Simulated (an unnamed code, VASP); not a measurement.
# Te2Mo in two plane-wave programs, part 2 of 3

Aim: how closely do two programs agree when they are given the same cell, functional and k mesh? The cell is taken from a series of runs on this material, whose earlier steps may have relaxed, scaled, displaced or heated it; both programs get it as it stands.

VASP 6.6.1 and the unnamed code.

So far: Starting point; the unnamed code: zone-centre phonons, PBEsol, pair 1.

### 3. VASP: zone-centre phonons, PBEsol, pair 1

Level of this step: PBEsol, no spin polarisation; plane waves and PAW (Mo_sv, Te) (VASP).

The same cell, functional and mesh now go to VASP, with its own data sets.

Lines of VASP's logs that name or quote its potential files are left out.

The input, INCAR:

```
SYSTEM = Te2Mo
PREC = Accurate
ENCUT = 500
EDIFF = 1E-08
NELM = 120
ISMEAR = 0
SIGMA = 0.01
LREAL = .FALSE.
ALGO = Normal
GGA = PS
NBANDS = 19
LASPH = .TRUE.
LORBIT = 11
LWAVE = .FALSE.
LCHARG = .FALSE.
ISIF = 2
IBRION = 8
GGA_COMPAT = .FALSE.
EFERMI = MIDGAP
NELMDL = -8
KPAR = 2
```

The input, POSCAR:

```
Te2Mo
1.0
    3.4211565655      0.0000000000      0.0000000000
   -1.7105782828      3.0232739756      0.0000000000
    0.0000000000      0.0000000000     31.0000000000
Mo Te
1 2
Direct
    0.3344143741      0.6688287483      0.3225806452
    0.6661261462      0.3322522926      0.3811939712
    0.6661261462      0.3322522926      0.2639673192
```

The input, KPOINTS:

```
Automatic mesh
0
Gamma
9 9 1
0 0 0
```

Potentials, in the order of the species: Mo_sv and Te (PBE family, release 64).

The run is started by

```bash
mpirun -np 2 vasp_std
```

Numbers of over 12 decimals in the logs are rounded to 6 here.

The program printed:

```text
[banner, memory and clock lines left out]
running    2 mpi-ranks, on    1 nodes
 distrk:  each k-point on    1 cores,    2 groups
 distr:  one band on    1 cores,    1 groups

 POSCAR found type information on POSCAR MoTe
 POSCAR found :  2 types and       3 ions
|                                                                             |
|               ----> ADVICE to this user running VASP <----                  |
|                                                                             |
|     You enforced a specific xc type in the INCAR file but a different       |
|     [... a line on the potential file left out ...]
|     I HOPE YOU KNOW WHAT YOU ARE DOING!                                     |
|                                                                             |

 LDA part: xc-table for (Slater+PW92), standard interpolation
 POSCAR, INCAR and KPOINTS ok, starting setup
 FFT: planning ... GRIDC
 FFT: planning ... GRID_SOFT
 FFT: planning ... GRID
 WAVECAR not read
 entering main loop
       N       E                     dE             d eps       ncg     rms          rms(c)
DAV:   1     0.133457233763E+03    0.13346E+03   -0.11964E+04  1350   0.964E+02
DAV:   2    -0.932783241892E+01   -0.14279E+03   -0.14005E+03  1359   0.193E+02
DAV:   3    -0.201518106673E+02   -0.10824E+02   -0.10748E+02  1341   0.475E+01
DAV:   4    -0.203622458234E+02   -0.21044E+00   -0.20989E+00  1372   0.688E+00
DAV:   5    -0.203646607804E+02   -0.24150E-02   -0.24147E-02  1311   0.813E-01
DAV:   6    -0.203647174942E+02   -0.56714E-04   -0.56713E-04  1400   0.996E-02
DAV:   7    -0.203647183076E+02   -0.81339E-06   -0.81306E-06  1317   0.119E-02
DAV:   8    -0.203647183311E+02   -0.23507E-07   -0.23197E-07  1395   0.153E-03    0.170E+01
DAV:   9    -0.198639917981E+02    0.50073E+00   -0.38565E+00  1008   0.118E+01    0.623E+00
DAV:  10    -0.198528189883E+02    0.11173E-01   -0.40136E+00  1003   0.944E+00    0.449E+00
DAV:  11    -0.196040405015E+02    0.24878E+00   -0.12673E+00   989   0.582E+00    0.154E+00
DAV:  12    -0.196074474537E+02   -0.34070E-02   -0.96249E-02  1172   0.166E+00    0.956E-01
DAV:  14    -0.195999966035E+02    0.87368E-05   -0.13714E-03  1159   0.218E-01    0.112E-01
DAV:  15    -0.196002452086E+02   -0.24861E-03   -0.35338E-04  1162   0.842E-02    0.735E-02
[...]
DAV:  23    -0.196009564653E+02   -0.60045E-05   -0.19191E-07  1211   0.222E-03    0.900E-04
DAV:  24    -0.196009601225E+02   -0.36572E-05   -0.63356E-08   998   0.696E-04    0.836E-04
DAV:  25    -0.196009617795E+02   -0.16570E-05   -0.28267E-08  1008   0.641E-04    0.106E-04
DAV:  26    -0.196009628081E+02   -0.10286E-05   -0.86991E-09   875   0.312E-04    0.338E-04
DAV:  27    -0.196009633226E+02   -0.51456E-06   -0.72852E-10   959   0.164E-04    0.184E-04
DAV:  28    -0.196009634455E+02   -0.12289E-06    0.25159E-09   793   0.834E-05    0.961E-05
DAV:  29    -0.196009635113E+02   -0.65755E-07    0.20900E-09   759   0.142E-04    0.706E-05
DAV:  30    -0.196009635163E+02   -0.50386E-08    0.29328E-09   628   0.354E-05
   1 F= -.19600964E+02 E0= -.19600964E+02  d E =0.000000E+00
 Linear response reoptimize wavefunctions to high precision
DAV:   1    -0.196009635234E+02   -0.71013E-08    0.29258E-09   687   0.289E-05
DAV:   2    -0.196009635235E+02   -0.78217E-10    0.29708E-09   631   0.690E-06
DAV:   3    -0.196009635235E+02    0.18190E-11    0.29584E-09   601   0.285E-06
 Linear response DOF=           6
 Linear response progress:
  Degree of freedom:   1/  6
       N       E                     dE             d eps       ncg     rms          rms(c)
RMM:   1    -0.775415359870E+00   -0.77542E+00    0.42694E+00  1672   0.208E+01
RMM:   2    -0.574481549566E+00    0.20093E+00   -0.30713E-01  2358   0.366E+00    0.131E-01
RMM:   3    -0.574660761637E+00   -0.17921E-03   -0.66006E-03  2990   0.519E-01    0.669E-02
RMM:   4    -0.573923312925E+00    0.73745E-03   -0.53875E-04  3390   0.143E-01    0.272E-02
RMM:   5    -0.573739077832E+00    0.18424E-03   -0.73706E-05  3458   0.432E-02    0.488E-03
RMM:   6    -0.573784510702E+00   -0.45433E-04   -0.18280E-05  3360   0.145E-02    0.206E-03
RMM:   7    -0.573795039926E+00   -0.10529E-04   -0.84152E-06  3488   0.593E-03    0.128E-03
RMM:   8    -0.573805849240E+00   -0.10809E-04   -0.64715E-06  3372   0.293E-03    0.850E-04
RMM:   9    -0.573810936928E+00   -0.50877E-05   -0.74561E-07  3326   0.150E-03    0.160E-04
RMM:  10    -0.573812395977E+00   -0.14590E-05   -0.47373E-07  3667   0.779E-04    0.549E-05
RMM:  11    -0.573812673060E+00   -0.27708E-06   -0.52515E-07  3585   0.415E-04    0.123E-05
RMM:  12    -0.573812822824E+00   -0.14976E-06   -0.10677E-07  3733   0.241E-04    0.961E-06
RMM:  13    -0.573812958880E+00   -0.13606E-06   -0.62573E-08  3609   0.156E-04    0.900E-06
RMM:  14    -0.573813258755E+00   -0.29987E-06   -0.92339E-08  3318   0.124E-04    0.280E-06
RMM:  15    -0.573813250919E+00    0.78357E-08   -0.22773E-08  3673   0.877E-05    0.165E-06
 first order change of Fermi-energy  -0.29462E-03
 force on displaced ion       1 direction 1 : -14.797  -0.006   0.000
 Linear response progress:
  Degree of freedom:   2/  6
       N       E                     dE             d eps       ncg     rms          rms(c)
RMM:   1    -0.779126676858E+00   -0.77913E+00    0.42169E+00  1038   0.208E+01
[...]
RMM:   4    -0.727260296254E+00    0.79155E-03   -0.39255E-04  1884   0.117E-01    0.490E-02
RMM:   5    -0.726813701076E+00    0.44660E-03   -0.40724E-05  1848   0.396E-02    0.160E-02
RMM:   6    -0.726807456462E+00    0.62446E-05    0.47368E-06  1865   0.134E-02    0.387E-03
RMM:   7    -0.726829542680E+00   -0.22086E-04    0.38870E-06  1744   0.495E-03    0.273E-03
RMM:   8    -0.726829583093E+00   -0.40413E-07   -0.20397E-06  2063   0.139E-03    0.212E-03
RMM:   9    -0.726822983817E+00    0.65993E-05    0.16234E-06  1736   0.119E-03    0.427E-04
RMM:  10    -0.726823149673E+00   -0.16586E-06    0.22106E-06  1835   0.555E-04    0.173E-04
RMM:  11    -0.726823794186E+00   -0.64451E-06    0.17911E-06  1819   0.243E-04    0.138E-04
RMM:  12    -0.726825064634E+00   -0.12704E-05    0.96173E-07  1725   0.431E-04    0.624E-05
RMM:  13    -0.726824991240E+00    0.73394E-07    0.52624E-07  1828   0.192E-04    0.796E-05
RMM:  14    -0.726824647864E+00    0.34338E-06   -0.87056E-08  1815   0.145E-04    0.300E-05
RMM:  15    -0.726824462725E+00    0.18514E-06    0.50908E-08  1874   0.119E-04    0.843E-06
RMM:  16    -0.726824439701E+00    0.23023E-07    0.22964E-07  1894   0.103E-04    0.992E-06
RMM:  17    -0.726824536424E+00   -0.96723E-07    0.11906E-07  1819   0.890E-05    0.608E-06
RMM:  18    -0.726824558403E+00   -0.21979E-07    0.10691E-09  1902   0.807E-05    0.401E-06
RMM:  19    -0.726824540645E+00    0.17758E-07   -0.63649E-08  1785   0.759E-05    0.269E-06
RMM:  20    -0.726824530627E+00    0.10019E-07   -0.22147E-08  1830   0.709E-05    0.117E-06
RMM:  21    -0.726824526658E+00    0.39689E-08   -0.69767E-08  1734   0.688E-05    0.112E-06
 first order change of Fermi-energy  -0.31243E-03
 force on displaced ion       1 direction 3 :  -0.000   0.005 -22.637
 Linear response progress:
  Degree of freedom:   4/  6
       N       E                     dE             d eps       ncg     rms          rms(c)
RMM:   1    -0.393852167229E-01   -0.39385E-01   -0.11121E-02  3839   0.941E-01
RMM:   2    -0.360172614887E-01    0.33680E-02   -0.39544E-03  2663   0.301E-01    0.745E-02
RMM:   3    -0.360682567832E-01   -0.50995E-04   -0.26218E-04  2691   0.744E-02    0.423E-02
RMM:   4    -0.360711593726E-01   -0.29026E-05   -0.19432E-05  2738   0.229E-02    0.255E-02
RMM:   5    -0.360786305498E-01   -0.74712E-05   -0.63412E-06  2606   0.155E-02    0.284E-03
RMM:   6    -0.360718450221E-01    0.67855E-05   -0.33608E-07  2841   0.389E-03    0.788E-04
RMM:   7    -0.360695647131E-01    0.22803E-05   -0.18087E-08  2889   0.115E-03    0.600E-04
RMM:   8    -0.360692035997E-01    0.36111E-06    0.18199E-07  2723   0.338E-04    0.405E-04
RMM:   9    -0.360689152585E-01    0.28834E-06   -0.76418E-09  2674   0.211E-04    0.436E-05
RMM:  10    -0.360689412057E-01   -0.25947E-07   -0.75257E-09  3014   0.847E-05    0.231E-05
RMM:  11    -0.360689319763E-01    0.92295E-08   -0.15120E-08  2886   0.457E-05    0.864E-06
 first order change of Fermi-energy  -0.15755E-03
 force on displaced ion       2 direction 1 :  -7.005  -0.004   0.001
 Linear response progress:
  Degree of freedom:   5/  6
       N       E                     dE             d eps       ncg     rms          rms(c)
RMM:   1    -0.400756100045E-01   -0.40076E-01   -0.99807E-03  2325   0.948E-01
RMM:   2    -0.366445853781E-01    0.34310E-02   -0.41282E-03  1619   0.304E-01    0.746E-02
RMM:   3    -0.366920931923E-01   -0.47508E-04   -0.25917E-04  1613   0.756E-02    0.429E-02
RMM:   4    -0.366956119964E-01   -0.35188E-05   -0.13861E-05  1664   0.235E-02    0.257E-02
RMM:   5    -0.367054353994E-01   -0.98234E-05   -0.84422E-06  1584   0.167E-02    0.581E-03
RMM:   6    -0.367025579839E-01    0.28774E-05    0.11084E-06  1536   0.655E-03    0.212E-03
RMM:   7    -0.366967314571E-01    0.58265E-05   -0.19638E-07  1701   0.252E-03    0.560E-04
RMM:   8    -0.366957807753E-01    0.95068E-06    0.71823E-09  1761   0.508E-04    0.501E-04
RMM:   9    -0.366955340644E-01    0.24671E-06   -0.10910E-08  1704   0.205E-04    0.659E-05
RMM:  10    -0.366954363748E-01    0.97690E-07   -0.13846E-08  1823   0.716E-05    0.148E-05
RMM:  11    -0.366954086143E-01    0.27761E-07    0.86407E-09  1722   0.317E-05    0.721E-06
RMM:  12    -0.366954032068E-01    0.54075E-08    0.99070E-09  1760   0.243E-05    0.204E-06
 first order change of Fermi-energy   0.41059E-01
 force on displaced ion       2 direction 2 :   0.000  -6.923   0.192
 Linear response progress:
  Degree of freedom:   6/  6
       N       E                     dE             d eps       ncg     rms          rms(c)
RMM:   1    -0.927640686609E-01   -0.92764E-01    0.22422E-02  2327   0.112E+00
RMM:   2    -0.881599445741E-01    0.46041E-02   -0.61029E-03  1642   0.348E-01    0.198E-01
RMM:   3    -0.880503743162E-01    0.10957E-03   -0.10346E-03  1511   0.175E-01    0.190E-01
RMM:   4    -0.879854753621E-01    0.64899E-04   -0.14743E-04  1488   0.733E-02    0.127E-01
RMM:   5    -0.880442506305E-01   -0.58775E-04   -0.10790E-04  1471   0.618E-02    0.111E-01
RMM:   6    -0.880104484123E-01    0.33802E-04   -0.11534E-04  1493   0.632E-02    0.972E-03
RMM:   7    -0.880137570000E-01   -0.33086E-05   -0.11124E-05  1714   0.161E-02    0.925E-03
RMM:   8    -0.880129413845E-01    0.81562E-06   -0.12210E-06  1708   0.376E-03    0.138E-02
RMM:   9    -0.880168693164E-01   -0.39279E-05   -0.98249E-07  1544   0.558E-03    0.483E-03
RMM:  10    -0.880179751583E-01   -0.11058E-05   -0.13470E-07  1626   0.130E-03    0.378E-03
RMM:  11    -0.880200646202E-01   -0.20895E-05    0.54791E-08  1631   0.514E-04    0.239E-03
RMM:  12    -0.880244786201E-01   -0.44140E-05    0.81238E-08  1612   0.696E-04    0.801E-04
RMM:  13    -0.880252836384E-01   -0.80502E-06    0.49491E-08  1703   0.383E-04    0.269E-04
RMM:  14    -0.880264746668E-01   -0.11910E-05   -0.58706E-08  1863   0.364E-04    0.390E-04
RMM:  15    -0.880267108529E-01   -0.23619E-06   -0.23310E-08  1708   0.151E-04    0.325E-04
RMM:  16    -0.880269222137E-01   -0.21136E-06    0.66308E-09  1810   0.217E-04    0.101E-04
RMM:  17    -0.880269163722E-01    0.58415E-08   -0.12944E-07  1785   0.120E-04    0.238E-05
RMM:  18    -0.880269276413E-01   -0.11269E-07   -0.50016E-08  1839   0.763E-05    0.365E-05
RMM:  19    -0.880269604744E-01   -0.32833E-07   -0.55235E-08  1787   0.739E-05    0.327E-05
RMM:  20    -0.880269689890E-01   -0.85146E-08   -0.14191E-08  1768   0.600E-05    0.202E-05
 first order change of Fermi-energy   0.10112E+01
 force on displaced ion       2 direction 3 :  -0.000   0.193 -12.774
 Linear response finished
```

From OUTCAR (step 3):

```text
ion  position               nearest neighbor table
   1  0.334  0.669  0.323-   2 2.70   3 2.70   2 2.70   3 2.70   2 2.71   3 2.71
   2  0.666  0.332  0.381-   1 2.70   1 2.70   1 2.71   3 3.63
   3  0.666  0.332  0.264-   1 2.70   1 2.70   1 2.71   2 3.63

  LATTYP: Found a base centered orthorhombic cell.
 ALAT       =     3.4211565655
 B/A-ratio  =     1.7673987833
 C/A-ratio  =     9.0612631742

 Subroutine GETGRP returns: Found  4 space group operations
 (whereof  2 operations were pure point group operations)

The static configuration has the point symmetry C_1h.
 The point group associated with its full space group is C_2v.

 Found     25 irreducible k-points:

   k-points           NKPTS =     25   k-points in BZ     NKDIM =     25   number of bands    NBANDS=     19

   dimension x,y,z NGX =    28 NGY =   28 NGZ =  240
   dimension x,y,z NGXF=    56 NGYF=   56 NGZF=  480

   ENCUT  =  500.0 eV  36.75 Ry    6.06 a.u.   6.24  6.33 56.52*2*pi/ulx,y,z

   NELECT =      26.0000    total number of electrons

 k-points in reciprocal lattice and weights: Automatic mesh
   0.00000000  0.00000000  0.00000000       0.012
   0.11111111  0.00000000  0.00000000       0.049
   0.22222222  0.00000000  0.00000000       0.049
   0.33333333  0.00000000  0.00000000       0.049
   0.44444444  0.00000000  0.00000000       0.049
   0.00000000  0.11111111  0.00000000       0.025
   0.11111111  0.11111111  0.00000000       0.049
   0.22222222  0.11111111  0.00000000       0.049
   0.33333333  0.11111111  0.00000000       0.049
[...]
0.00000000  0.44444444  0.00000000       0.025
   0.11111111  0.44444444  0.00000000       0.025

 average (electrostatic) potential at core
       1 -82.9889       2 -95.7765       3 -95.7765

  Total        1.3471845      0.2914560      0.1017531     -0.0000000      0.0000000      0.0000000
  in kB        6.7317120      1.4563691      0.5084474     -0.0000000      0.0000000      0.0000000
  external PRESSURE =       2.8988428 kB  Pullay stress =       0.0000000 kB

  energy-cutoff  :      500.00
  volume of cell :      320.64
      direct lattice vectors                 reciprocal lattice vectors
     3.421156566  0.000000000  0.000000000     0.292298812  0.165383622  0.000000000
    -1.710578283  3.023273976  0.000000000     0.000000000  0.330767244  0.000000000
     0.000000000  0.000000000 31.000000000     0.000000000  0.000000000  0.032258065

 POSITION                                       TOTAL-FORCE (eV/Angst)
 -----------------------------------------------------------------------------------
     -0.00000      2.02205     10.00000        -0.000000      0.000623      0.000000
      1.71058      1.00449     11.81701         0.000000     -0.000311      0.030727
      1.71058      1.00449      8.18299         0.000000     -0.000311     -0.030727
 -----------------------------------------------------------------------------------
    total drift:                                0.000000      0.000278     -0.000001

 Eigenvectors and eigenvalues of the dynamical matrix
 ----------------------------------------------------

   1 f  =    8.908778 THz    55.975501 2PiTHz  297.164835 cm-1    36.843727 meV
             X         Y         Z           dx          dy          dz
     -0.000000  2.022053 10.000000    -0.000000   -0.000000    0.852390
      1.710578  1.004490 11.817013    -0.000000    0.008232   -0.369659
      1.710578  1.004490  8.182987     0.000000   -0.008232   -0.369659

   2 f  =    7.201728 THz    45.249790 2PiTHz  240.223778 cm-1    29.783939 meV
             X         Y         Z           dx          dy          dz
     -0.000000  2.022053 10.000000     0.852524   -0.000000    0.000000
      1.710578  1.004490 11.817013    -0.369596    0.000000   -0.000000
      1.710578  1.004490  8.182987    -0.369596    0.000000    0.000000

   3 f  =    7.142388 THz    44.876949 2PiTHz  238.244430 cm-1    29.538531 meV
             X         Y         Z           dx          dy          dz
     -0.000000  2.022053 10.000000    -0.000000   -0.852171    0.000000
      1.710578  1.004490 11.817013     0.000000    0.369514   -0.019019
      1.710578  1.004490  8.182987     0.000000    0.369514    0.019019

   4 f  =    5.217729 THz    32.783956 2PiTHz  174.044696 cm-1    21.578782 meV
             X         Y         Z           dx          dy          dz
     -0.000000  2.022053 10.000000     0.000000    0.022836   -0.000000
      1.710578  1.004490 11.817013    -0.000000   -0.010051   -0.706851
      1.710578  1.004490  8.182987    -0.000000   -0.010051    0.706851

   5 f  =    3.558587 THz    22.359260 2PiTHz  118.701677 cm-1    14.717126 meV
             X         Y         Z           dx          dy          dz
     -0.000000  2.022053 10.000000    -0.000000   -0.000000   -0.000000
      1.710578  1.004490 11.817013    -0.707107    0.000000    0.000000
      1.710578  1.004490  8.182987     0.707107   -0.000000    0.000000

   6 f  =    3.545823 THz    22.279063 2PiTHz  118.275923 cm-1    14.664339 meV
             X         Y         Z           dx          dy          dz
     -0.000000  2.022053 10.000000     0.000000   -0.000000    0.009984
      1.710578  1.004490 11.817013    -0.000000   -0.707059   -0.004235
      1.710578  1.004490  8.182987     0.000000    0.707059   -0.004235

   7 f/i=    0.000175 THz     0.001102 2PiTHz    0.005849 cm-1     0.000725 meV
             X         Y         Z           dx          dy          dz
     -0.000000  2.022053 10.000000     0.522688    0.000000    0.000000
      1.710578  1.004490 11.817013     0.602826    0.000000    0.000000
      1.710578  1.004490  8.182987     0.602826    0.000000    0.000000

   8 f/i=    0.001037 THz     0.006514 2PiTHz    0.034583 cm-1     0.004288 meV
             X         Y         Z           dx          dy          dz
     -0.000000  2.022053 10.000000     0.000000   -0.522764   -0.000000
      1.710578  1.004490 11.817013     0.000000   -0.602792    0.000127
      1.710578  1.004490  8.182987     0.000000   -0.602792   -0.000127

   9 f/i=    0.001158 THz     0.007273 2PiTHz    0.038613 cm-1     0.004787 meV
             X         Y         Z           dx          dy          dz
     -0.000000  2.022053 10.000000     0.000000    0.000000   -0.522811
      1.710578  1.004490 11.817013     0.000000   -0.000081   -0.602772
      1.710578  1.004490  8.182987     0.000000    0.000081   -0.602772

 ELASTIC MODULI CONTR FROM IONIC RELAXATION (kBar)
 Direction    XX          YY          ZZ          XY          YZ          ZX
 --------------------------------------------------------------------------------
 XX         -79.7167    -52.9493   -174.4915      0.0000      0.0000      0.0000
 YY         -52.9493    -83.5443   -180.5730      0.0000     -0.0000     -0.0000
 ZZ        -174.4915   -180.5730   -468.4056      0.0000      0.0000      0.0000
 XY           0.0000      0.0000      0.0000    -15.3201      0.0000      0.0000
 YZ           0.0000     -0.0000      0.0000      0.0000   -227.9478      0.0000
 ZX           0.0000     -0.0000      0.0000      0.0000      0.0000   -177.6497
 --------------------------------------------------------------------------------
```

This run has no spin polarisation, so a moment on Mo, if there is one, isn't seen.

### 4. Differences

Known differences besides the potentials themselves: fixed occupations in the unnamed code, narrow Gaussian smearing in VASP; the unnamed code cuts the interaction across the vacuum, VASP repeats the sheet without a dipole correction; the data sets hold 46 valence electrons in the unnamed code (on its PAW soft_1 files) and 26 in VASP; the cutoff is 420 eV in the unnamed code and 500 eV in VASP; the unnamed code makes its cores anew for this functional, VASP keeps those of its PBE data sets. Total energies have different zeros and are not compared.

Both answers:

```
             quantity  unnamed  VASP  difference
optical mode 1 (cm⁻¹)   118.2  118.3     -0.05 %
optical mode 2 (cm⁻¹)   118.7  118.7     -0.02 %
optical mode 3 (cm⁻¹)   173.4  174.0     -0.36 %
optical mode 4 (cm⁻¹)   238.2  238.2     -0.01 %
optical mode 5 (cm⁻¹)   240.2  240.2     -0.02 %
optical mode 6 (cm⁻¹)   296.3  297.2     -0.30 %
```

Modes are paired by rising frequency, not by their patterns, so a pair may set unlike modes beside each other; they are those without the splitting of longitudinal modes. Where the cell holds vacuum, a pressure given here is an average over it and none of the material.

(Continued in part 3 of 3.)

[Lines on the potential files, build, host, timing and source positions are cut from VASP's logs without a mark.]

[Logs are printed without paths, hosts, clocks, repeated set-up lines and the standing remarks that a program may print on its own settings, such as how far it seeks lower states.]

[Hosts, paths, dates, database ids (printed as entryN), source tags and the programs' standing remarks are cut or masked in the printed files.]

[VASP runs that did not converge can be left out without a line of their own.]
